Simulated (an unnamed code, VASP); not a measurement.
# BaLiBrF2 in two plane-wave programs

One calculation is typed for both programs; each brings its own data sets. How far apart do they land? The cell is invented: As first built, before any earlier steps moved the atoms or strained the cell (in the runner's words): Br for half of the F in the BaLiF3 structure of space group Pm-3m. It may not be a known or stable phase. The two relaxations start from unlike cells of this crystal (the structure described is the unnamed code's start), so only their ends are compared.

Program: the unnamed code. Level of theory: plane waves, with VASP 6.6.1 beside it; LDA. Results are calculated unless marked as measured.

### 1. The structure

The structure is tetragonal, space group P4/mmm (No. 123). The conventional cell has a = 4.218 Å, b = 4.218 Å, c = 4.218 Å, α = 90.00°, β = 90.00°, γ = 90.00°. Nearest to Ba lie 4 Br at 2.98 Å and 8 F at 2.98 Å. Nearest to Li lie 2 Br at 2.11 Å and 4 F at 2.11 Å. Nearest to F lie 2 Li at 2.11 Å and 4 Ba at 2.98 Å. Nearest to Br lie 2 Li at 2.11 Å and 4 Ba at 2.98 Å. It derives from BaLiF3. As first built, before any earlier steps moved the atoms or strained the cell (in the runner's words): Br for half of the F in the BaLiF3 structure of space group Pm-3m. Farther neighbours and most contacts between anions are not listed.

Coordinates:

```
Ba Li F Br
1.0
     4.21802    0.00000    0.00000
     0.00000    4.21802    0.00000
     0.00000    0.00000    4.21802
Ba Li F Br
1 1 2 1
Direct
  0.00000 0.00000 0.00000
  0.50000 0.50000 0.50000
  0.00000 0.50000 0.50000
  0.50000 0.00000 0.50000
  0.50000 0.50000 0.00000
```

### 2. VASP: relaxation of cell and atoms, LDA

The relaxed volume is the usual yardstick between codes: in a stiff, nearly cubic crystal its relative difference is about their pressure difference at one cell divided by the bulk modulus.

Lines of VASP's logs that name or quote its potential files are left out.

The input, INCAR:

```
SYSTEM = BaLiBrF2
PREC = Accurate
ENCUT = 750
EDIFF = 1E-07
NELM = 120
ISMEAR = 0
SIGMA = 0.03
LREAL = .FALSE.
ALGO = Normal
GGA = PW92
NBANDS = 23
LORBIT = 11
LWAVE = .FALSE.
LCHARG = .FALSE.
ISIF = 3
IBRION = 2
NSW = 80
EDIFFG = -0.005
LASPH = .TRUE.
GGA_COMPAT = .FALSE.
NELMIN = 4
EFERMI = MIDGAP
KPAR = 2
```

The input, POSCAR:

```
BaLiBrF2
1.0
    4.3521831014      0.0000000000      0.0000000000
    0.0000000000      4.3521831014      0.0000000000
    0.0000000000      0.0000000000      4.5209595626
Ba Li F Br
1 1 2 1
Direct
    0.0000000000      0.0000000000      0.0000000000
    0.5000000000      0.5000000000      0.5000000000
    0.0000000000      0.5000000000      0.5000000000
    0.5000000000      0.0000000000      0.5000000000
    0.5000000000      0.5000000000      0.0000000000
```

The input, KPOINTS:

```
Automatic mesh
0
Gamma
6 6 6
0 0 0
```

The projector-augmented-wave data sets are Ba_sv, Li_sv, F and Br (LDA family, release 64).

Started as:

```bash
> mpirun -np 2 vasp_std
```

Numbers of over 12 decimals in the logs are rounded to 6 here.

The log of the run:

```text
[banner, memory and clock lines left out]
running    2 mpi-ranks, on    1 nodes
 distrk:  each k-point on    1 cores,    2 groups
 distr:  one band on    1 cores,    1 groups

 POSCAR found type information on POSCAR BaLiF Br
 POSCAR found :  4 types and       5 ions
|                                                                             |
|               ----> ADVICE to this user running VASP <----                  |
|                                                                             |
|     You enforced a specific xc type in the INCAR file but a different       |
|     [... a line on the potential file left out ...]
|     I HOPE YOU KNOW WHAT YOU ARE DOING!                                     |
|                                                                             |

 LDA part: xc-table for (Slater(with rela. corr.)+PW92), standard interpolation
 POSCAR, INCAR and KPOINTS ok, starting setup
 FFT: planning ... GRIDC
 FFT: planning ... GRID_SOFT
 FFT: planning ... GRID
 WAVECAR not read
 entering main loop
       N       E                     dE             d eps       ncg     rms          rms(c)
DAV:   1     0.277400159946E+03    0.27740E+03   -0.21212E+04  1840   0.190E+03
DAV:   2    -0.700653588626E+01   -0.28441E+03   -0.27365E+03  2440   0.354E+02
DAV:   3    -0.249017861209E+02   -0.17895E+02   -0.17821E+02  2544   0.857E+01
DAV:   4    -0.265465846153E+02   -0.16448E+01   -0.16435E+01  3283   0.158E+01
DAV:   5    -0.265702605379E+02   -0.23676E-01   -0.23675E-01  2369   0.184E+00    0.813E+00
DAV:   6    -0.249287337158E+02    0.16415E+01   -0.72113E+00  2183   0.171E+01    0.409E+00
DAV:   7    -0.248289735789E+02    0.99760E-01   -0.37450E-01  2395   0.413E+00    0.228E+00
DAV:   8    -0.247651718657E+02    0.63802E-01   -0.11117E-01  2262   0.258E+00    0.361E-01
DAV:   9    -0.247644990766E+02    0.67279E-03   -0.18239E-02  2773   0.846E-01    0.160E-01
DAV:  10    -0.247645310471E+02   -0.31970E-04   -0.22594E-03  2207   0.269E-01    0.509E-02
DAV:  11    -0.247644897138E+02    0.41333E-04   -0.28132E-04  2389   0.122E-01    0.379E-02
DAV:  12    -0.247644840579E+02    0.56559E-05   -0.51467E-05  2683   0.550E-02    0.489E-03
DAV:  13    -0.247644844687E+02   -0.41073E-06   -0.51104E-06  2446   0.137E-02    0.336E-03
DAV:  14    -0.247644845258E+02   -0.57156E-07   -0.19599E-06  2345   0.104E-02    0.233E-03
DAV:  15    -0.247644844251E+02    0.10073E-06   -0.66834E-07  2158   0.607E-03    0.501E-04
DAV:  16    -0.247644844259E+02   -0.85902E-09   -0.32071E-08  1165   0.116E-03
   1 F= -.24764484E+02 E0= -.24764484E+02  d E =-.247645E+02
 curvature:   0.00 expect dE= 0.000E+00 dE for cont linesearch  0.000E+00
 trial: gam= 0.00000 g(F)=  0.000E+00 g(S)=  0.745E-04 ort = 0.000E+00 (trialstep = 0.100E+01)
 search vector abs. value=  0.745E-04
 bond charge predicted
       N       E                     dE             d eps       ncg     rms          rms(c)
DAV:   1    -0.247651308511E+02   -0.64643E-03   -0.12049E-02  1966   0.813E-01    0.189E-01
DAV:   2    -0.247645855738E+02    0.54528E-03   -0.29956E-03  2050   0.395E-01    0.387E-02
DAV:   3    -0.247645368766E+02    0.48697E-04   -0.14657E-04  2246   0.102E-01    0.221E-02
DAV:   4    -0.247645239214E+02    0.12955E-04   -0.78609E-05  2447   0.537E-02    0.110E-02
DAV:   5    -0.247645235545E+02    0.36689E-06   -0.40667E-06  2447   0.136E-02    0.724E-03
DAV:   6    -0.247645236772E+02   -0.12273E-06   -0.15254E-06  2268   0.797E-03    0.133E-03
DAV:   7    -0.247645236699E+02    0.73469E-08   -0.11787E-07  1258   0.303E-03
   2 F= -.24764524E+02 E0= -.24764524E+02  d E =-.392439E-04
 trial-energy change:   -0.000039  1 .order   -0.000039   -0.000074   -0.000003
 step:   1.0474(harm=  1.0474)  dis= 0.00000  next Energy=   -24.764523 (dE=-0.390E-04)
 reached required accuracy - stopping structural energy minimisation
```

Parts of OUTCAR (step 2):

```text
ion  position               nearest neighbor table
   1  0.000  0.000  0.000-   5 3.08   5 3.08   5 3.08   5 3.08   4 3.14   3 3.14   4 3.14   3 3.14
                             4 3.14   3 3.14   4 3.14   3 3.14
   2  0.500  0.500  0.500-   3 2.18   4 2.18   4 2.18   3 2.18   5 2.26   5 2.26
   3  0.000  0.500  0.500-   2 2.18   2 2.18   1 3.14   1 3.14   1 3.14   1 3.14
   4  0.500  0.000  0.500-   2 2.18   2 2.18   1 3.14   1 3.14   1 3.14   1 3.14
   5  0.500  0.500  0.000-   2 2.26   2 2.26   1 3.08   1 3.08   1 3.08   1 3.08

  LATTYP: Found a simple tetragonal cell.
 ALAT       =     4.3521831014
 C/A-ratio  =     1.0387797244

 Subroutine GETGRP returns: Found 16 space group operations
 (whereof 16 operations were pure point group operations)

The static configuration has the point symmetry D_4h.

 Found     40 irreducible k-points:

   k-points           NKPTS =     40   k-points in BZ     NKDIM =     40   number of bands    NBANDS=     23

   dimension x,y,z NGX =    40 NGY =   40 NGZ =   40
   dimension x,y,z NGXF=    80 NGYF=   80 NGZF=   80

   ENCUT  =  750.0 eV  55.12 Ry    7.42 a.u.   9.72  9.72 10.10*2*pi/ulx,y,z

   NELECT =      34.0000    total number of electrons

 k-points in reciprocal lattice and weights: Automatic mesh
   0.00000000  0.00000000  0.00000000       0.005
   0.16666667  0.00000000  0.00000000       0.019
   0.33333333  0.00000000  0.00000000       0.019
   0.50000000  0.00000000  0.00000000       0.009
   0.16666667  0.16666667  0.00000000       0.019
   0.33333333  0.16666667  0.00000000       0.037
   0.50000000  0.16666667  0.00000000       0.019
   0.33333333  0.33333333  0.00000000       0.019
   0.50000000  0.33333333  0.00000000       0.019
[...]
0.50000000  0.33333333  0.50000000       0.019
   0.50000000  0.50000000  0.50000000       0.005

 average (electrostatic) potential at core
       1 -36.0340       2 -63.8965       3 -75.4608       4 -75.4608       5 -69.2740

 E-fermi :   2.2745

 k-point     1 :       0.0000    0.0000    0.0000
  band No.  band energies     occupation
    ...
     13      -0.6557      2.00000
     14      -0.6557      2.00000
     15       0.2033      2.00000
     16       0.2033      2.00000
     17       0.2619      2.00000
     18       4.0944      0.00000
     19       5.5056      0.00000
     20       6.3036      0.00000
     21       6.4272      0.00000
     22       7.3436      0.00000
    ...

 k-point     2 :       0.1667    0.0000    0.0000
  band No.  band energies     occupation
    ...
     13      -0.7874      2.00000
     14      -0.7505      2.00000
     15      -0.2181      2.00000
     16       0.0222      2.00000
     17       0.1669      2.00000
     18       4.6532      0.00000
     19       5.7726      0.00000
     20       7.0900      0.00000
     21       7.2342      0.00000
     22       7.4717      0.00000
    ...

 k-point     3 :       0.3333    0.0000    0.0000
  band No.  band energies     occupation
    ...
     13      -0.9947      2.00000
     14      -0.8589      2.00000
     15      -0.8359      2.00000
     16      -0.2477      2.00000
     17      -0.0288      2.00000
     18       6.0561      0.00000
     19       6.3974      0.00000
     20       7.7785      0.00000
     21       8.2463      0.00000
     22       8.8802      0.00000
    ...

  Total        0.0010162      0.0010162      0.0055117      0.0000000      0.0000000      0.0000000
  in kB        0.0189856      0.0189856      0.1029720      0.0000000      0.0000000      0.0000000
  external PRESSURE =       0.0469810 kB  Pullay stress =       0.0000000 kB

  energy-cutoff  :      750.00
  volume of cell :       85.76
      direct lattice vectors                 reciprocal lattice vectors
     4.354449712  0.000000000  0.000000000     0.229650143  0.000000000  0.000000000
     0.000000000  4.354449712  0.000000000     0.000000000  0.229650143  0.000000000
     0.000000000 -0.000000000  4.522855923     0.000000000 -0.000000000  0.221099238

 POSITION                                       TOTAL-FORCE (eV/Angst)
 -----------------------------------------------------------------------------------
      0.00000      0.00000      0.00000         0.000000     -0.000000      0.000000
      2.17722      2.17722      2.26143         0.000000      0.000000      0.000000
      0.00000      2.17722      2.26143         0.000000     -0.000000      0.000000
      2.17722     -0.00000      2.26143         0.000000     -0.000000      0.000000
      2.17722      2.17722      0.00000         0.000000      0.000000      0.000000
 -----------------------------------------------------------------------------------
    total drift:                                0.000000      0.000000     -0.000000

  FREE ENERGIE OF THE ION-ELECTRON SYSTEM (eV)
  ---------------------------------------------------
  free  energy   TOTEN  =       -24.7645236699 eV

  energy  without entropy=      -24.7645236699  energy(sigma->0) =      -24.76452367

 reached required accuracy - stopping structural energy minimisation

 total charge
# of ion       s       p       d       tot
------------------------------------------
    1        1.997   5.614   0.236   7.847
    2        2.020   0.074   0.000   2.094
    3        1.719   4.311   0.000   6.030
    4        1.719   4.311   0.000   6.030
    5        1.609   3.408   0.013   5.030
--------------------------------------------------
tot          9.063  17.719   0.249  27.031

[... 3 further parts left out ...]
```

Harder data sets than Ba_sv exist (the GW ones), and pressures, volumes and forces can shift noticeably with them. The run keeps the 16 symmetry operations of its start, so it cannot find a distortion of lower symmetry.

(Part 1 of 2 ends here.)

[Lines on the potential files, build, host, timing and source positions are cut from VASP's logs without a mark.]

[Logs are printed without paths, hosts, clocks, repeated set-up lines and the standing remarks that a program may print on its own settings, such as how far it seeks lower states.]

[Hosts, paths, dates, database ids (printed as entryN), source tags and the programs' standing remarks are cut or masked in the printed files.]

[VASP runs that did not converge can be left out without a line of their own.]
